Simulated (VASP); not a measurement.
# Cs2NaYCl3F3 (R3m) in VASP: single point with PBE

Aim: the single point of Cs2NaYCl3F3 with PBE.

All numbers are computed with VASP 6.6.1; they aren't measurements. Logs are shortened: lines on timing, memory, paths and dates and some standing lists are left out, and cuts for length are marked.

### 1 The cell of the first run

The structure is trigonal, space group R3m (No. 160). The conventional cell has a = 6.993 Å, b = 6.993 Å, c = 17.180 Å, α = 90.00°, β = 90.00°, γ = 120.00°. Cs (site symmetry 3m) has 6 F at 3.38 to 3.63 Å and 6 Cl at 3.50 Å and 4 Na at 3.88 to 4.44 Å and 4 Y at 3.93 to 4.42 Å within 4.5 Å. Cs (site symmetry 3m) has 6 Cl at 3.50 to 3.51 Å and 6 F at 3.50 Å and 3 Na at 4.14 Å and 4 Y at 4.21 to 4.54 Å within 4.6 Å. Na (site symmetry 3m) has 3 F at 2.42 Å and 3 Cl at 2.79 Å within 3.2 Å. Within 2.8 Å of Y (site symmetry 3m) lie 3 F at 2.13 Å and 3 Cl at 2.65 Å. F (site symmetry m) has 1 Y at 2.13 Å and 1 Na at 2.42 Å within 2.8 Å. Within 3.7 Å of Cl (site symmetry m) lie 1 Y at 2.65 Å and 1 Na at 2.79 Å and 4 F at 3.40 to 3.62 Å and 4 Cl at 3.47 to 3.53 Å and 4 Cs at 3.50 to 3.51 Å.

### 2 Single point, PBE

File INCAR:

```
ALGO = Normal
EDIFF = 1E-7
ENCUT = 520
GGA = PE
ISIF = 2
ISMEAR = 0
LASPH = T
LCHARG = F
LREAL = F
LWAVE = F
NBANDS = 50
NELM = 60
PREC = Accurate
SIGMA = 0.01
```

File KPOINTS:

```
k-points
0
Gamma
  4 4 4
```

File POSCAR:

```
Cs2NaYCl3F3
1.0
    6.9927914560      0.0000000000      0.0000000000
    3.4963957280      6.0559350440      0.0000000000
    3.4963957280      2.0186450150      5.7266354050
Cs Na Y F Cl
2 1 1 3 3
Direct
    0.7526476281      0.7526476281      0.7420571156
    0.2456091221      0.2456091221      0.2631726337
    0.5266158644      0.5266158644      0.4201524067
    0.9811209141      0.9811209141      0.0566372578
    0.7664414885      0.7664414885      0.2463940723
    0.7664414885      0.2207229506      0.2463940723
    0.2207229506      0.7664414885      0.2463940723
    0.2481771558      0.7440462320      0.7595994564
    0.7440462320      0.2481771558      0.7595994564
    0.2481771558      0.2481771558      0.7595994564
```

Potentials or basis: VASP PAW PBE potentials, release 64 (Cs_sv, Na_pv, Y_sv, F, Cl).

On the command line:

```
$ cat potpaw_PBE.64/Cs_sv/POTCAR potpaw_PBE.64/Na_pv/POTCAR potpaw_PBE.64/Y_sv/POTCAR potpaw_PBE.64/F/POTCAR potpaw_PBE.64/Cl/POTCAR > POTCAR
$ mpirun -np 1 vasp_std > vasp.out
```

OUTCAR:

```text
EDIFF = 1E-7
   ENCUT = 520
   GGA = PE
   ISIF = 2
   ISMEAR = 0
   LASPH = T
   LREAL = F
   NELM = 60
   PREC = Accurate

 ion  position               nearest neighbor table
   1  0.753  0.753  0.742-
   2  0.246  0.246  0.263-
   3  0.527  0.527  0.420-
   4  0.981  0.981  0.057-   7 2.13   6 2.13   5 2.13  10 2.65   9 2.65   8 2.65
   5  0.766  0.766  0.246-   4 2.13
   6  0.766  0.221  0.246-   4 2.13
   7  0.221  0.766  0.246-   4 2.13
   8  0.248  0.744  0.760-   4 2.65
   9  0.744  0.248  0.760-   4 2.65
  10  0.248  0.248  0.760-   4 2.65

  LATTYP: Found a trigonal (rhomboedric) cell.
 ALAT       =     7.0067156247
 COS(alpha) =     0.5019852858

  Lattice vectors:

 A1 = (  -3.4963957280,   2.0186450150,   5.7266354050)
 A2 = (   0.0000000000,  -4.0372900290,   5.7266354050)
 A3 = (   3.4963957280,   2.0186450150,   5.7266354050)

Analysis of symmetry for initial positions (statically):
=====================================================================
 Subroutine PRICEL returns:
 Original cell was already a primitive cell.

 Routine SETGRP: Setting up the symmetry group for a
 trigonal (rhombohedral) supercell.

 Subroutine GETGRP returns: Found  6 space group operations
 (whereof  6 operations were pure point group operations)
 out of a pool of 12 trial point group operations.

The static configuration has the point symmetry C_3v.

Analysis of symmetry for dynamics (positions and initial velocities):
=====================================================================
 Subroutine PRICEL returns:
 Original cell was already a primitive cell.

 Routine SETGRP: Setting up the symmetry group for a
 trigonal (rhombohedral) supercell.

 Subroutine GETGRP returns: Found  6 space group operations
 (whereof  6 operations were pure point group operations)
 out of a pool of 12 trial point group operations.

The dynamic configuration has the point symmetry C_3v.

 Subroutine INISYM returns: Found  6 space group operations
 (whereof  6 operations are pure point group operations),
 and found     1 'primitive' translations

----------------------------------------------------------------------------------------

                                     Primitive cell

  volume of cell :     242.5109

  direct lattice vectors                    reciprocal lattice vectors
     6.992791456  0.000000000  0.000000000     0.143004408 -0.082563633 -0.058207535
     3.496395728  6.055935044  0.000000000     0.000000000  0.165127267 -0.058207535
     3.496395728  2.018645015  5.726635405     0.000000000  0.000000000  0.174622606

  length of vectors
     6.992791456  6.992791456  7.006715625     0.175086068  0.175086068  0.174622606

  position of ions in fractional coordinates (direct lattice)
     0.752647628  0.752647628  0.742057116
     0.245609122  0.245609122  0.263172634
     0.526615864  0.526615864  0.420152407
     0.981120914  0.981120914  0.056637258
     0.766441489  0.766441488  0.246394072
     0.766441489  0.220722951  0.246394072
     0.220722951  0.766441488  0.246394072
     0.248177156  0.744046232  0.759599456
     0.744046232  0.248177156  0.759599456
     0.248177156  0.248177156  0.759599456

  ion indices of the primitive-cell ions
   primitive index   ion index
                 1           1
                 2           2
                 3           3
                 4           4
                 5           5
                 6           6
                 7           7
                 8           8
                 9           9
                10          10

----------------------------------------------------------------------------------------

 KPOINTS: k-points

Automatic generation of k-mesh.
 Grid dimensions read from file:
 generate k-points for:    4    4    4

 Generating k-lattice:

  Cartesian coordinates                     Fractional coordinates (reciprocal lattice)
     0.035751102 -0.020640908 -0.014551884     0.250000000  0.000000000  0.000000000
     0.000000000  0.041281817 -0.014551884     0.000000000  0.250000000  0.000000000
     0.000000000  0.000000000  0.043655652     0.000000000  0.000000000  0.250000000

  Length of vectors
     0.043771517  0.043771517  0.043655652

  Shift w.r.t. Gamma in fractional coordinates (k-lattice)
     0.000000000  0.000000000  0.000000000

 Subroutine IBZKPT returns following result:
 ===========================================

 Found     13 irreducible k-points:

 Following reciprocal coordinates:
            Coordinates               Weight
  0.000000  0.000000  0.000000      1.000000
  0.250000 -0.000000  0.000000      6.000000
  0.500000 -0.000000  0.000000      3.000000
  0.250000  0.250000  0.000000      6.000000
  0.500000  0.250000  0.000000     12.000000
 -0.250000  0.250000 -0.000000      6.000000
  0.500000  0.500000  0.000000      3.000000
  0.000000  0.000000  0.250000      2.000000
  0.500000 -0.000000  0.250000      6.000000
 -0.250000  0.000000  0.250000      6.000000
 -0.250000  0.500000  0.250000      6.000000
 -0.250000 -0.250000  0.250000      6.000000
  0.000000  0.000000  0.500000      1.000000
   k-points           NKPTS =     13   k-points in BZ     NKDIM =     13   number of bands    NBANDS=     50
   number of dos      NEDOS =    301   number of ions     NIONS =     10
   total plane-waves  NPLWV = 157464
   dimension x,y,z NGX =    54 NGY =   54 NGZ =   54
   dimension x,y,z NGXF=   108 NGYF=  108 NGZF=  108
   ions per type =               2   1   1   3   3
   NGX,Y,Z   is equivalent  to a cutoff of  12.84, 12.84, 12.81 a.u.
   NGXF,Y,Z  is equivalent  to a cutoff of  25.68, 25.68, 25.62 a.u.
 SYSTEM =  unknown system
   PREC   = accura    normal or accurate (medium, high low for compatibility)
   ISTART =      0    job   : 0-new  1-cont  2-samecut
   ICHARG =      2    charge: 1-file 2-atom 10-const
   ISPIN  =      1    spin polarized calculation?
   LNONCOLLINEAR =      F non collinear calculations
   LSORBIT =      F    spin-orbit coupling
   LASPH  =      T    aspherical Exc in radial PAW
   ENCUT  =  520.0 eV  38.22 Ry    6.18 a.u.  13.00 13.00 13.03*2*pi/ulx,y,z
   NELM   =     60;   NELMIN=  2; NELMDL= -5     # of ELM steps
   EDIFF  = 0.1E-06   stopping-criterion for ELM
   LREAL  =      F    real-space projection
   EDIFFG = 0.1E-05   stopping-criterion for IOM
   NSW    =      0    number of steps for IOM
   IBRION =     -1    ionic relax: 0-MD 1-quasi-New 2-CG
   NFREE  =      0    steps in history (QN), initial steepest desc. (CG)
   ISIF   =      2    stress and relaxation
   ISYM   =      2    0-nonsym 1-usesym 2-fastsym
   POTIM  = 0.5000    time-step for ionic-motion
   TEBEG  =    0.0;   TEEND  =   0.0 temperature during run
   PSTRESS=    0.0 pullay stress
   NELECT =      78.0000    total number of electrons
   NUPDOWN=      -1.0000    fix difference up-down
   EMIN   =  10.00;   EMAX   =-10.00  energy-range for DOS
   EFERMI =   0.00;   METHOD = LEGACY
   ISMEAR =     0;   SIGMA  =   0.01  broadening in eV -4-tet -1-fermi 0-gaus
   EFERMI_NEDOS =   21; number of points for ismear=-14 and -15
   IALGO  =     38    algorithm
   IMIX   =      4    mixing-type and parameters
     AMIX     =   0.40;   BMIX     =  1.00
     AMIX_MAG =   1.60;   BMIX_MAG =  1.00
  volume/ion in A,a.u.               =      24.25       163.65
  Fermi-wavevector in a.u.,A,eV,Ry     =   1.121664  2.119637 17.117885  1.258129
  Thomas-Fermi vector in A             =   2.258318
   LORBIT       =      0    0 simple, 1 ext, 2 COOP (PROOUT), +10 PAW based schemes
   GGA     = PE    functional components
   LHFCALC =     F    Hartree Fock is set to
   AEXX    =    0.0000 exact exchange contribution
   IVDW    =     0    specifies the selected vdW correction
   LEPSILON=     F    determine dielectric tensor
   LRPA    =     F    only Hartree local field effects (RPA)
 non-spin polarized calculation
 Gauss-broadening in eV      SIGMA  =   0.01
  energy-cutoff  :      520.00
  volume of cell :      242.51
 maximum number of plane-waves:      6594
 NGX is ok and might be reduce to    54
   NGX = 25   NGY = 25   NGZ = 27

 number of electron      78.0000009 magnetization

 Free energy of the ion-electron system (eV)
  ---------------------------------------------------
  ext. energy  EPLUGINS =         0.00000000
  ---------------------------------------------------
  free energy    TOTEN  =       -47.50670761 eV

  energy without entropy =      -47.50670761  energy(sigma->0) =      -47.50670761

 E-fermi :  -0.0628     XC(G=0):  -8.4797

 val. band max:       -0.1684539360   @ k =   0.0000   0.0000   0.0000
 cond. band min:       4.6871479703   @ k =   0.0000   0.0000   0.0000
 fundamental gap:      4.8556019062
 Fermi energy:        -0.0628027105

 k-point     1 :       0.0000    0.0000    0.0000
  band No.  band energies     occupation
      1     -40.3654      2.00000
      2     -22.0821      2.00000
      3     -22.0821      2.00000
      4     -21.9034      2.00000
      5     -21.4237      2.00000
      6     -21.3879      2.00000
[... 42 lines left out ...]
     49       7.9862      0.00000
     50       8.3867      0.00000

 k-point     2 :       0.2500   -0.0000    0.0000
  band No.  band energies     occupation
      1     -40.3654      2.00000
      2     -22.0818      2.00000
      3     -22.0784      2.00000
      4     -21.9092      2.00000
      5     -21.4272      2.00000
      6     -21.3885      2.00000
[... 42 lines left out ...]
     49       8.1008      0.00000
     50       8.3082      0.00000

 k-point     3 :       0.5000   -0.0000    0.0000
  band No.  band energies     occupation
      1     -40.3654      2.00000
      2     -22.0815      2.00000
      3     -22.0742      2.00000
      4     -21.9152      2.00000
      5     -21.4299      2.00000
      6     -21.3891      2.00000
[... 519 lines left out ...]
     49       7.9551      0.00000
     50       8.0960      0.00000

 k-point    13 :       0.0000    0.0000    0.5000
  band No.  band energies     occupation
      1     -40.3654      2.00000
      2     -22.0813      2.00000
      3     -22.0813      2.00000
      4     -21.9028      2.00000
      5     -21.4258      2.00000
      6     -21.3893      2.00000
[... 42 lines left out ...]
     49       7.8116      0.00000
     50       7.8277      0.00000

------------------------ aborting loop because EDIFF is reached ----------------------------------------

  FORCE on cell =-STRESS in cart. coord.  units (eV):
  Direction    XX          YY          ZZ          XY          YZ          ZX
  --------------------------------------------------------------------------------------
  -------------------------------------------------------------------------------------
  Total        3.1516638      3.1516638      2.9864657      0.0000000      0.0000000      0.0000000
  in kB       20.8218419     20.8218419     19.7304409      0.0000000      0.0000000      0.0000000
  external PRESSURE =      20.4580415 kB  Pullay stress =       0.0000000 kB

 VOLUME and BASIS-vectors are now :
 -----------------------------------------------------------------------------
  energy-cutoff  :      520.00
  volume of cell :      242.51
      direct lattice vectors                 reciprocal lattice vectors
     6.992791456  0.000000000  0.000000000     0.143004408 -0.082563633 -0.058207535
     3.496395728  6.055935044  0.000000000     0.000000000  0.165127267 -0.058207535
     3.496395728  2.018645015  5.726635405     0.000000000  0.000000000  0.174622606

 POSITION                                       TOTAL-FORCE (eV/Angst)
 -----------------------------------------------------------------------------------
     10.48919      6.05594      4.24949         0.000000      0.000000      0.036382
      3.49640      2.01865      1.50709         0.000000      0.000000      0.007401
      6.99279      4.03729      2.40606         0.000000     -0.000000     -0.009780
     10.48919      6.05594      0.32434         0.000000     -0.000000     -0.204829
      8.90084      5.13890      1.41101        -0.189068     -0.109159      0.120114
      6.99279      1.83407      1.41101         0.000000      0.218317      0.120114
      5.08474      5.13890      1.41101         0.189068     -0.109159      0.120114
      6.99279      6.03926      4.34995         0.000000     -0.061249     -0.063172
      8.72655      3.03631      4.34995        -0.053044      0.030625     -0.063172
      5.25904      3.03631      4.34995         0.053044      0.030625     -0.063172
 -----------------------------------------------------------------------------------
    total drift:                                0.000005      0.000003      0.000233

  FREE ENERGIE OF THE ION-ELECTRON SYSTEM (eV)
  ---------------------------------------------------
  free  energy   TOTEN  =       -47.5067076075 eV

  energy  without entropy=      -47.5067076075  energy(sigma->0) =      -47.50670761
```

Wall time 2.6 min (1 thread of AMD EPYC 9R45 (Zen 5), shared host); peak memory 0.48 GiB.

Results:

| Item | Value |
| --- | --- |
| Free energy | -47.5067 eV |
| Pressure | 2.0 GPa |
| Largest force | 0.249 eV/Å |
| Band gap on the k mesh | 4.86 eV |

Forces on the atoms (eV/Å):
```
Cs   0.000  0.000  0.036
Cs   0.000  0.000  0.007
Na   0.000  0.000 -0.010
Y    0.000  0.000 -0.205
F   -0.189 -0.109  0.120
F    0.000  0.218  0.120
F    0.189 -0.109  0.120
Cl   0.000 -0.061 -0.063
Cl  -0.053  0.031 -0.063
Cl   0.053  0.031 -0.063
```

Stress tensor (GPa, compression positive):
```
2.08 0.00 0.00
0.00 2.08 0.00
0.00 0.00 1.97
```

Caveat: spin-orbit coupling is left out, which moves the levels of the heavy elements. A k mesh can miss the band edges.
